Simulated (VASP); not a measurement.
## Adsorption sites of CO on Mo(110)

Aim: adsorption energies of CO on the high-symmetry sites of Mo(110), at a coverage of 1/4.

Program: VASP 6.6.1. Level of theory: RPBE; plane waves and PAW (Mo), in the first sound run; inputs show where later runs differ. Results are calculated unless marked as measured.

## 1. The starting structure

The structure is cubic, space group Im-3m (No. 229). Conventional cell: a = 3.164 Å, b = 3.164 Å, c = 3.164 Å, α = 90.00°, β = 90.00°, γ = 90.00°. Mo has 8 Mo at 2.74 Å nearest.

As a file:

```cif
data_structure
_symmetry_space_group_name_H-M 'P 1'
_symmetry_Int_Tables_number 1
_cell_length_a 2.7404
_cell_length_b 2.7404
_cell_length_c 2.7404
_cell_angle_alpha 109.471
_cell_angle_beta 109.471
_cell_angle_gamma 109.471
_cell_volume 15.84
loop_
_atom_site_label
_atom_site_type_symbol
_atom_site_fract_x
_atom_site_fract_y
_atom_site_fract_z
_atom_site_occupancy
Mo1 Mo 0.00000 0.00000 0.00000 1
```

## 2. The bulk reference

The surface energy counts from the bulk crystal, run with the slab's cutoff and functional on a dense mesh.

File INCAR:

```
SYSTEM = Mo
PREC = Normal
ENCUT = 440
EDIFF = 1E-06
NELM = 120
ISMEAR = 1
SIGMA = 0.15
LREAL = .FALSE.
ALGO = Fast
GGA = RP
NBANDS = 9
LASPH = .TRUE.
LORBIT = 11
LWAVE = .FALSE.
LCHARG = .FALSE.
KPAR = 4
```

File POSCAR:

```
Mo
1.0
   -1.5821568187      1.5821568187      1.5821568187
    1.5821568187     -1.5821568187      1.5821568187
    1.5821568187      1.5821568187     -1.5821568187
Mo
1
Direct
    0.0000000000      0.0000000000      0.0000000000
```

File KPOINTS:

```
Automatic mesh
0
Gamma
21 21 21
0 0 0
```

Potentials, in the order of the species: Mo (PBE family, release 64).

Launch:

```
> mpirun -np 4 vasp_std
```

Output:

```text
[banner, memory and clock lines left out]
running    4 mpi-ranks, on    1 nodes
 distrk:  each k-point on    1 cores,    4 groups
 distr:  one band on    1 cores,    1 groups

 POSCAR found type information on POSCAR Mo
 POSCAR found :  1 types and       1 ions
|                                                                             |
|               ----> ADVICE to this user running VASP <----                  |
|                                                                             |
|     You enforced a specific xc type in the INCAR file but a different       |
|     [... a line on the potential file left out ...]
|     I HOPE YOU KNOW WHAT YOU ARE DOING!                                     |
|                                                                             |

 LDA part: xc-table for (Slater+PW92), standard interpolation
 POSCAR, INCAR and KPOINTS ok, starting setup
 FFT: planning ... GRIDC
 FFT: planning ... GRID_SOFT
 FFT: planning ... GRID
 WAVECAR not read
 entering main loop
       N       E                     dE             d eps       ncg     rms          rms(c)
DAV:   1     0.678776002245E+01    0.67878E+01   -0.26468E+03  5204   0.492E+02
DAV:   2    -0.108089498198E+02   -0.17597E+02   -0.16958E+02  5682   0.107E+02
DAV:   3    -0.110638296327E+02   -0.25488E+00   -0.25425E+00  5637   0.124E+01
DAV:   4    -0.110641573129E+02   -0.32768E-03   -0.32767E-03  5814   0.440E-01
DAV:   5    -0.110641576607E+02   -0.34779E-06   -0.34865E-06  5550   0.130E-02    0.131E+01
RMM:   6    -0.105239095038E+02    0.54025E+00   -0.27877E-01  5152   0.368E+00    0.493E+00
RMM:   7    -0.103717263626E+02    0.15218E+00   -0.23416E-01  5199   0.327E+00    0.941E-01
RMM:   8    -0.103700689742E+02    0.16574E-02   -0.13232E-02  5355   0.123E+00    0.234E-01
RMM:   9    -0.103699268773E+02    0.14210E-03   -0.15953E-03  5430   0.295E-01    0.793E-02
RMM:  10    -0.103698470581E+02    0.79819E-04   -0.22138E-04  5432   0.119E-01    0.409E-02
RMM:  11    -0.103698451895E+02    0.18685E-05   -0.85785E-06  5613   0.249E-02    0.211E-03
RMM:  12    -0.103698452724E+02   -0.82842E-07   -0.56730E-07  4130   0.468E-03
   1 F= -.10369845E+02 E0= -.10369726E+02  d E =-.359005E-03
```

It took 2.6 s on 4 MPI ranks of Intel Xeon 6975P-C (Granite Rapids), shared host; peak memory 0.51 GiB.

The logs omit lines about the potential files and the build; timing stands in the text.

From OUTCAR (step 2):

```text
ion  position               nearest neighbor table
   1  0.000  0.000  0.000-

  LATTYP: Found a body centered cubic cell.
 ALAT       =     3.1643136374

 Subroutine GETGRP returns: Found 48 space group operations
 (whereof 48 operations were pure point group operations)

The static configuration has the point symmetry O_h .

 Found    286 irreducible k-points:

   k-points           NKPTS =    286   k-points in BZ     NKDIM =    286   number of bands    NBANDS=      9

   dimension x,y,z NGX =    14 NGY =   14 NGZ =   14
   dimension x,y,z NGXF=    28 NGYF=   28 NGZF=   28

   ENCUT  =  440.0 eV  32.34 Ry    5.69 a.u.   4.69  4.69  4.69*2*pi/ulx,y,z

   NELECT =       6.0000    total number of electrons

 k-points in reciprocal lattice and weights: Automatic mesh
   0.00000000  0.00000000  0.00000000       0.000
   0.04761905  0.00000000  0.00000000       0.001
   0.09523810  0.00000000  0.00000000       0.001
   0.14285714  0.00000000  0.00000000       0.001
   0.19047619  0.00000000  0.00000000       0.001
   0.23809524  0.00000000  0.00000000       0.001
   0.28571429  0.00000000  0.00000000       0.001
   0.33333333  0.00000000  0.00000000       0.001
   0.38095238  0.00000000  0.00000000       0.001
[...]
-0.47619048 -0.47619048  0.42857143       0.001
  -0.47619048  0.47619048  0.47619048       0.001

 average (electrostatic) potential at core
       1 -36.9617

 E-fermi :   6.7954

 k-point     1 :       0.0000    0.0000    0.0000
  band No.  band energies     occupation
      1      -0.3864      2.00000
      2       5.3911      2.00000
      3       5.3911      2.00000
      4       5.3911      2.00000
      5       8.3547     -0.00000
      6       8.3547     -0.00000
      7      23.1022      0.00000
      8      23.1022      0.00000
      9      23.1022      0.00000

 k-point     2 :       0.0476    0.0000    0.0000
  band No.  band energies     occupation
      1      -0.2902      2.00000
      2       5.3366      2.00000
      3       5.3842      2.00000
      4       5.4848      2.00000
      5       8.2756     -0.00000
      6       8.3576     -0.00000
      7      23.1698      0.00000
      8      23.2648      0.00000
      9      23.2677      0.00000

 k-point     3 :       0.0952    0.0000    0.0000
  band No.  band energies     occupation
      1      -0.0108      2.00000
      2       5.1818      2.00000
      3       5.3541      2.00000
      4       5.7631      2.00000
      5       8.0831     -0.00000
      6       8.3686     -0.00000
      7      23.3339      0.00000
      8      23.6830      0.00000
      9      23.7419      0.00000

  Total       -0.0110440     -0.0110440     -0.0110440      0.0000000      0.0000000     -0.0000000
  in kB       -1.1169402     -1.1169402     -1.1169402      0.0000000      0.0000000     -0.0000000
  external PRESSURE =      -1.1169402 kB  Pullay stress =       0.0000000 kB

  energy-cutoff  :      440.00
  volume of cell :       15.84
      direct lattice vectors                 reciprocal lattice vectors
    -1.582156819  1.582156819  1.582156819     0.000000000  0.316024299  0.316024299
     1.582156819 -1.582156819  1.582156819     0.316024299  0.000000000  0.316024299
     1.582156819  1.582156819 -1.582156819     0.316024299  0.316024299  0.000000000

 POSITION                                       TOTAL-FORCE (eV/Angst)
 -----------------------------------------------------------------------------------
      0.00000      0.00000      0.00000         0.000000     -0.000000     -0.000000
 -----------------------------------------------------------------------------------
    total drift:                               -0.000000     -0.000000     -0.000000

  FREE ENERGIE OF THE ION-ELECTRON SYSTEM (eV)
  ---------------------------------------------------
  free  energy   TOTEN  =       -10.3698452724 eV

  energy  without entropy=      -10.3694862675  energy(sigma->0) =      -10.36972560

 total charge
# of ion       s       p       d       tot
------------------------------------------
    1        0.521   0.548   4.285   5.353

[... 3 further parts left out ...]
```

The PAW data sets were made with PBE, which is usual practice but a small mismatch for other functionals. The data set Mo keeps the semicore shell frozen, which is cheaper and a little less accurate.

Numbers from this step:

| Quantity | Value |
| --- | --- |
| electronic steps | 12 |
| electrons | 6 |
| free energy (TOTEN) | -10.37 eV |
| energy at zero smearing | -10.37 eV |
| Fermi energy | 6.795 eV |
| metallic | yes |

Energy at zero smearing: -10.36973 eV.

(Continued in part 2 of 9.)

[Lines on the potential files, build, host, timing and source positions are cut from VASP's logs without a mark.]

[Logs are printed without paths, hosts, clocks, repeated set-up lines and the standing remarks that a program may print on its own settings, such as how far it seeks lower states.]

[Hosts, paths, dates, database ids (printed as entryN), source tags and the programs' standing remarks are cut or masked in the printed files.]

[Runs that stopped without an error message from VASP are left out.]

[In band tables of VASP the shares of atoms and orbitals are scaled to a sum of 1 inside the atoms' spheres.]
